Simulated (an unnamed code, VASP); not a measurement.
# TaInSe3: VASP beside the unnamed code

Aim: how closely do two programs agree when they are given the same cell, functional and k mesh? The cell is generated by rule, not measured, and may not be a known phase. The cell is taken from a series of runs on this material, whose earlier steps may have relaxed, scaled, displaced or heated it; both programs get it as it stands.

Program: the unnamed code. Level of theory: plane waves, with VASP 6.6.1 beside it; PBEsol. Results are calculated unless marked as measured.

The structure was built from a prototype and need not be the compound's stable phase.

### 1. The structure

It takes space group Pm-3m (No. 221, cubic). Conventional cell: a = 5.019 Å, b = 5.019 Å, c = 5.019 Å, α = 90.00°, β = 90.00°, γ = 90.00°. Nearest to In lie 12 Se at 3.55 Å. Nearest to Ta lie 6 Se at 2.51 Å. Nearest to Se lie 2 Ta at 2.51 Å. Farther neighbours and most contacts between anions are not listed.

Coordinates:

```cif
data_structure
_symmetry_space_group_name_H-M 'Pm-3m'
_symmetry_Int_Tables_number 221
_cell_length_a 5.0193
_cell_length_b 5.0193
_cell_length_c 5.0193
_cell_angle_alpha 90.000
_cell_angle_beta 90.000
_cell_angle_gamma 90.000
_cell_volume 126.45
loop_
_atom_site_label
_atom_site_type_symbol
_atom_site_symmetry_multiplicity
_atom_site_Wyckoff_symbol
_atom_site_fract_x
_atom_site_fract_y
_atom_site_fract_z
_atom_site_occupancy
In1 In 1 a 0.00000 0.00000 0.00000 1
Ta1 Ta 1 b 0.50000 0.50000 0.50000 1
Se1 Se 3 c 0.50000 0.50000 0.00000 1
```

### 2. The unnamed code: zone-centre phonons, PBEsol

The unnamed code runs on its default PAW (the set named soft_2) files.

Second derivatives magnify differences that forces hide, and they need a tight electronic threshold.

The input, input.yaml:

```yaml
crystal:
  lattice:
    - [5.019252156, 0.0, 0.0]
    - [0.0, 5.019252156, 0.0]
    - [0.0, 0.0, 5.019252156]
  atoms:
    - { symbol: In, position: [0.0, 0.0, 0.0] }
    - { symbol: Ta, position: [0.5, 0.5, 0.5] }
    - { symbol: Se, position: [0.5, 0.5, 0.0] }
    - { symbol: Se, position: [0.5, 0.0, 0.5] }
    - { symbol: Se, position: [0.0, 0.5, 0.5] }
kpoints:
  mp_grid: { grid: [6, 6, 6] }
hamiltonian:
  xc: pbesol
scf:
  occupations: { method: methfessel_paxton, width: 0.15 }
output:
  eigenvalues: true
phonons:
  method: dfpt
  qmesh: [2, 2, 2]
  temperatures: { t_max: 1000, t_step: 50 }
  qpath:
    path:
      - [[0.0, 0.0, 0.0], [0.0, 0.5, 0.0], [0.5, 0.5, 0.0], [0.0, 0.0, 0.0], [0.5, 0.5, 0.5], [0.0, 0.5, 0.0]]
      - [[0.5, 0.5, 0.5], [0.5, 0.5, 0.0]]
    npoints: 10
```

Launch:

```sh
> dft run input.yaml --threads 8 --pin off --max-ram 14336MiB --backend cpu --events-out ev --progress --plain --runs-dir out
```

Numbers of over 12 decimals in the logs are rounded to 6 here.

Output:

```text
Engine: dft, aarch64-unknown-linux-gnu
Pseudopotentials: kind: paw
Pseudopotential: In, paw, valence charge 13, recommended cutoff 420 eV (normal), In.paw
Pseudopotential: Ta, paw, valence charge 13, recommended cutoff 420 eV (normal), Ta.paw
Pseudopotential: Se, paw, valence charge 16, recommended cutoff 420 eV (normal), Se.paw
Functional definition: PBEsol
  exchange = pbesol_x
  correlation = pbesol_c
Crystal: 5 atoms, lattice volume = 126.449 Å³
Basis set: ecut = 420 eV, 2517 PW (Γ), exchange–correlation on 72×72×72 points (8 copies of the dense FFT grid, shifted against one another)
Bands: 45, of which v1, the nominal top of the filled ones, is band 37 counted from 1 (36 counted from 0)
Symmetry: 48 space group operations
k-points: 20 of 216
Non-local potential: In, projectors of the file, l = 0: 2, l = 1: 2, l = 2: 2, l = 3: 2
Non-local potential: Ta, projectors of the file, l = 0: 3, l = 1: 2, l = 2: 2, l = 3: 1
Non-local potential: Se, projectors of the file, l = 0: 2, l = 1: 2, l = 2: 3, l = 3: 1
PAW form: soft (Blöchl's): semilocal exchange-correlation on the pseudo side does not see the compensation charge
PAW frozen core: In, regenerated for the run's functional, and the local potential with it (the file was generated under x = pbe(κ = 0.804, μ = 0.219515), c = pbe(β = 0.066725))
PAW frozen core: Ta, regenerated for the run's functional, and the local potential with it (the file was generated under x = pbe(κ = 0.804, μ = 0.219515), c = pbe(β = 0.066725))
PAW frozen core: Se, regenerated for the run's functional, and the local potential with it (the file was generated under x = pbe(κ = 0.804, μ = 0.219515), c = pbe(β = 0.066725))
PAW one-centre angular grid: In, 590 points (default); XC on 64 Gauss nodes
PAW one-centre angular grid: Ta, 590 points (default); XC on 64 Gauss nodes
PAW one-centre angular grid: Se, 590 points (default); XC on 64 Gauss nodes
Initial density: superposition of atomic densities (neutral atoms: chi_scale 0, normalization atom), corrected by the library's trained network
Initial wavefunctions: pseudopotential atomic-orbital guess
Functional: x = pbesol(κ = 0.804, μ = 0.123457), c = pbesol(β = 0.046)
SCF iter   1: F=—  HF=-31606.297952 eV  |F-HF|=—  |Δ(HF+E_count)|=         —  Δρ=3.77e-3  dr2=3.73e-2  ethr=1.77e-3  ⟨swp⟩=6.8  Hψ=3266  notcnv=0
preconditioner: auto → Resta (q_TF=auto, 2.495 Å⁻¹)  ε∞=4.5  [insulator: Δε(μ)=0.297 eV  Ē_g=10.562 eV  σ=0.150 eV  W_gap=0.93  n_scr=26 (ndim 8)  ℏωp=19.8 eV  f_vac=0.021  D(μ)=0.21/eV (n_scr^D=0)  ε∞_Penn≈4.5]
SCF iter   2: F=—  HF=-31606.290966 eV  |F-HF|=—  |Δ(HF+E_count)|=   6.99e-3  S|Δr|=    0.00e0  Δρ=1.81e-3  dr2=6.84e-3  ethr=5.05e-5  ⟨swp⟩=2.3  Hψ=1320  notcnv=0
SCF iter   3: F=—  HF=-31606.289206 eV  |F-HF|=—  |Δ(HF+E_count)|=   1.76e-3  S|Δr|=    0.00e0  Δρ=6.51e-4  dr2=1.32e-3  ethr=9.24e-6  ⟨swp⟩=2.0  Hψ=1073  notcnv=0  defer=3
SCF iter   4: F=—  HF=-31606.288929 eV  |F-HF|=—  |Δ(HF+E_count)|=   2.77e-4  S|Δr|=    0.00e0  Δρ=2.26e-4  dr2=1.07e-4  ethr=1.78e-6  ⟨swp⟩=2.0  Hψ=1063  notcnv=0  defer=3
SCF iter   5: F=—  HF=-31606.288914 eV  |F-HF|=—  |Δ(HF+E_count)|=   1.54e-5  S|Δr|=    0.00e0  Δρ=1.08e-4  dr2=1.38e-5  ethr=1.45e-7  ⟨swp⟩=2.0  Hψ=1576  notcnv=0  defer=3
SCF iter   6: F=—  HF=-31606.288919 eV  |F-HF|=—  |Δ(HF+E_count)|=   5.32e-6  S|Δr|=    0.00e0  Δρ=2.18e-5  dr2=5.23e-7  ethr=1.87e-8  ⟨swp⟩=2.9  Hψ=1648  notcnv=0  defer=3
SCF iter   7: F=—  HF=-31606.288916 eV  |F-HF|=—  |Δ(HF+E_count)|=   3.29e-6  S|Δr|=    0.00e0  Δρ=4.89e-6  dr2=2.47e-8  ethr=7.07e-10  ⟨swp⟩=2.0  Hψ=1212  notcnv=0  defer=3
SCF iter   8: F=—  HF=-31606.288916 eV  |F-HF|=—  |Δ(HF+E_count)|=   2.53e-8  S|Δr|=    0.00e0  Δρ=9.75e-7  dr2=1.35e-9  ethr=3.34e-11  ⟨swp⟩=2.0  Hψ=1224  notcnv=0  defer=3
SCF iter   9: F=—  HF=-31606.288916 eV  |F-HF|=—  |Δ(HF+E_count)|=  9.97e-10  S|Δr|=    0.00e0  Δρ=2.42e-7  dr2=9.58e-11  ethr=1.82e-12  ⟨swp⟩=2.0  Hψ=1585  notcnv=0  defer=3
SCF iter  10: F=—  HF=-31606.288916 eV  |F-HF|=—  |Δ(HF+E_count)|=  3.64e-11  S|Δr|=    0.00e0  Δρ=7.79e-8  dr2=1.07e-11  ethr=1.00e-12  ⟨swp⟩=10.3  Hψ=4478  notcnv=0
SCF iter  11: F=-31606.288916 eV  HF=-31606.288916 eV  |F-HF|=7.28e-12  |Δ(HF+E_count)|=    0.00e0  S|Δr|=    0.00e0  Δρ=1.58e-8  dr2=3.93e-13  ethr=1.00e-12  ⟨swp⟩=5.0  Hψ=3396  notcnv=0
SCF 1 converged in 11 iterations: F = -31606.288916 eV  dr2 = 3.93e-13
  greatest PAW one-centre occupation: 1.000 electrons in one spin orbital (limit 2), on the Se atom at site 3 (counted from 0), in its partial waves of l = 2
Initial density: read from a saved state, or passed on in memory by an earlier SCF of this step, an earlier step, the calling program or the single point that the run made first
iter 1 solved again at ethr=1.98e-7 eV; its pass at ethr=3.10e-3 eV (dr2=1.47e-4 eV) is discarded
SCF iter   1: F=—  HF=-31606.288915 eV  |F-HF|=—  |Δ(HF+E_count)|=         —  Δρ=4.59e-7  dr2=1.20e-10  ethr=1.98e-7  ⟨swp⟩=3.0  Hψ=5322  notcnv=0
eigensolver tolerance schedule: the retry pair's looser diagonalisation over-reported the residual by 1226704.17 of it (diagonalisation noise at an unbounded share of the residual, at the tolerance the schedule requests for it); recorded, not acted on — ethr = c·dr2/N_el stays at c = 1.0e-1
preconditioner: auto → Resta (q_TF=auto, 2.495 Å⁻¹)  ε∞=4.5  [insulator: Δε(μ)=0.296 eV  Ē_g=10.537 eV  σ=0.150 eV  W_gap=1.04  n_scr=26 (ndim 8)  ℏωp=19.8 eV  f_vac=0.020  D(μ)=-0.09/eV (n_scr^D=0)  ε∞_Penn≈4.5]
SCF iter   2: F=—  HF=-31606.288916 eV  |F-HF|=—  |Δ(HF+E_count)|=   7.84e-7  S|Δr|=    0.00e0  Δρ=2.30e-7  dr2=5.73e-11  ethr=1.00e-12  ⟨swp⟩=3.9  Hψ=2457  notcnv=0
SCF iter   3: F=—  HF=-31606.288916 eV  |F-HF|=—  |Δ(HF+E_count)|=  2.18e-11  S|Δr|=    0.00e0  Δρ=1.46e-7  dr2=1.27e-11  ethr=1.00e-12  ⟨swp⟩=1.0  Hψ=900  notcnv=0
SCF iter   4: F=-31606.288916 eV  HF=-31606.288916 eV  |F-HF|=7.28e-12  |Δ(HF+E_count)|=  7.28e-12  S|Δr|=    0.00e0  Δρ=1.01e-7  dr2=5.72e-12  ethr=1.00e-12  ⟨swp⟩=3.1  Hψ=1975  notcnv=0
SCF 2 converged in 4 iterations: F = -31606.288916 eV  dr2 = 5.72e-12
phonons: the bands overlap, so this run is a metal and interpolates without the dipole-dipole term. If the crystal is really an insulator or semiconductor, its LO-TO splitting is missing
NSCF: frozen V_eff on 20 k-points
NSCF: frozen V_eff on 64 k-points
DFPT response loops at q = (0, 0, 0) (fractional): preconditioner auto → Kerker (q_TF=auto, 2.495 Å⁻¹) (partly filled bands, converged f_vac=0.020); β = 1.00, the filter's whole step (`scf.mixing.beta` (0.50) is not read by the response loops under this deck's `scf.mixing.preconditioner`; to damp them name `kerker` or `kerker_dos`, under which they read `scf.mixing.beta`, and type it under 1.00, their step now; both keys bind the ground state too); Broyden in place of MSR1
NSCF: frozen V_eff on 128 k-points
DFPT response loops at q = (0, 0, -0.5) (fractional): mixed as the last ones told, above
NSCF: frozen V_eff on 128 k-points
DFPT response loops at q = (0, -0.5, -0.5) (fractional): mixed as the last ones told, above
NSCF: frozen V_eff on 128 k-points
DFPT response loops at q = (-0.5, -0.5, -0.5) (fractional): mixed as the last ones told, above
SCF converged after 11 iterations
Stability not checked: this state was not tested for a lower state beside it, because cold or Methfessel-Paxton smearing, or corrected tetrahedra, fill the levels in a way that the test cannot read (fill_not_monotonic; see scf.lower_state_search)
Free energy (F): -31606.288916 eV
Harris-Foulkes:  -31606.288916 eV  (|F-HF|=7.28e-12)
Internal energy: -31606.296040 eV  (E = F + TS)
E sigma→0 (E₀):  -31606.290697 eV
Entropy (-TS):   0.007124 eV (1.425 meV/atom)
Fermi energy:    9.195485 eV
Step filling:    the computed levels leave a gap of 0.2962 eV = 2.0 smearing widths at the electron count; against every level under it full and every level over it empty, smearing changes F+E_penalty+E_count by +1.807 meV and its σ→0 estimate by +0.026 meV
--- Per-component energies (eV) ---
  E_band       = -1374.841015
  E_kinetic    = 961.016578
  E_local      = -9597.017786  (includes V_loc(G=0)·N_el)
  E_nonlocal   = -1395.210894
  E_hartree    = 4503.994050
  E_xc         = -740.930590
  E_vxc        = -598.025795  (∫ρ·V_xc dr)
  E_paw        = -17953.431845  (= ΣΔE_a)
  E_vpaw       = 246.410396  (= ΣTr[D̂ρ^β])
  E_aug_tail   = -0.001649  (compensation charges beyond the density's cutoff)
  E_ewald      = -7388.188805
  E_core_change = 3.474900  (= ΣΔE_core)
  E_smearing   = 0.007124  (= −TS)
  E_closure    = -0.000000  (closes the sum)
  Σ components = -31606.288916   (vs F -31606.288916, Δ=0.00e0)
--- Band table (eV; the first three rows and the last of 20) ---
  k-point 0: bands = [... 33 lower, 7.8725, 8.3767, 8.3767, 8.3767, 8.3920, 8.3920, 8.3920, 10.7157, ... 4 higher]
  k-point 1: bands = [... 33 lower, 7.7335, 7.8138, 8.2466, 8.2466, 8.3873, 9.4599, 9.4599, 10.7262, ... 4 higher]
  k-point 2: bands = [... 33 lower, 7.4860, 8.3093, 8.3280, 8.3280, 8.4088, 10.5404, 10.5404, 10.7417, ... 4 higher]
  k-point 19: bands = [... 33 lower, 5.4114, 9.3707, 9.3707, 9.3707, 10.8226, 10.8226, 10.8226, 14.7938, ... 4 higher]
--- Phonons (Γ-DFPT): 4 representative perturbations + reference (Σ response iterations 12) ---
  ASR residual: 1.017e-4 → 0.000e0 eV/Å²; symmetrization residual: 4.311e-5 eV/Å²
  ASR residual per site (eV/Å²): 2.45e-5 1.02e-4 2.84e-5 2.84e-5 2.84e-5
  Γ frequencies (cm⁻¹): -31.20 -31.20 -31.20 0.00 0.00 0.00 51.57 51.57 51.57 59.30 59.30 59.30 225.01 225.01 225.01
--- Phonons (arbitrary-q DFPT): 4 irreducible q on the 2×2×2 mesh ---
  q = [0.0000, 0.0000, 0.0000] (star 1, of the zone-centre solve; hermiticity 7.22e-6, symmetrization 9.32e-12): -31.20 -31.20 -31.20 -0.00 -0.00 0.00 51.57 51.57 51.57 59.30 59.30 59.30 225.01 225.01 225.01
  q = [0.0000, 0.0000, -0.5000] (star 3, 9 solved perturbations in 504 linear systems a pass and spin channel, the states on 64 of 216 k-point pairs; hermiticity 1.26e-6, symmetrization 2.68e-12): -19.84 -19.84 18.37 18.37 40.68 49.09 49.09 74.61 79.43 79.43 83.27 145.46 223.57 223.57 267.16
  q = [0.0000, -0.5000, -0.5000] (star 3, 9 solved perturbations in 504 linear systems a pass and spin channel, the states on 64 of 216 k-point pairs; hermiticity 7.27e-6, symmetrization 3.57e-13): -71.42 -26.86 -26.86 -8.76 -5.91 75.00 75.00 75.59 75.59 121.57 147.30 147.30 160.75 220.59 283.25
  q = [-0.5000, -0.5000, -0.5000] (star 1, 4 solved perturbations in 184 linear systems a pass and spin channel, the states on 64 of 216 k-point pairs; hermiticity 6.93e-8, symmetrization 7.64e-12): -70.01 -70.01 -70.01 -19.91 -19.91 -19.91 106.80 106.80 116.57 116.57 116.57 146.69 146.69 146.69 299.46
  sum rule: each row above includes the acoustic sum rule's correction from the zone centre's row sums; it moved no ω² by more than (0.39 cm⁻¹)²
  mesh force constants: q→R imaginary residual 4.34e-18; ASR residual 1.017e-4 → 0.000e0 eV/Å²; symmetrization residual 1.421e-14 eV/Å²
  interpolated dispersion: 62 rows × 15 modes
  density of states and harmonic sums: on the 12×12×12 q-mesh, interpolated from the force constants of a 2×2×2 supercell (no non-analytic term)
  largest difference from the sums on the solved wave vectors: F 9.50e-2 eV, S 1.23e-4 and C_V 2.81e-5 eV/K
  zero-point energy: 0.082107 eV/cell   skipped modes (ω ≤ 0): 326, of them read as no rigid motion or as one in doubt: 323 (3.802e0 modes/cell left out, lowest -71.42 cm⁻¹)   left out of the sums: 2.54e-1 of the cell's modes: C_V's classical limit lies that fraction below 3 k_B per atom; for a crystal, a wire or a layer, F and S can be off by more, and a phonons.interpolated_qmesh denser along its periods is the remedy for the sampling
```

It took 6.8 min on 8 threads of Arm Neoverse N1, shared host.

The column dr2 measures how far the density is from self-consistency, as an energy; F and HF (Harris–Foulkes) agree once it is small.

(Part 1 of 3 ends here.)

[Lines on the potential files, build, host, timing and source positions are cut from VASP's logs without a mark.]

[Logs are printed without paths, hosts, clocks, repeated set-up lines and the standing remarks that a program may print on its own settings, such as how far it seeks lower states.]

[Hosts, paths, dates, database ids (printed as entryN), source tags and the programs' standing remarks are cut or masked in the printed files.]

[VASP runs that did not converge can be left out without a line of their own.]
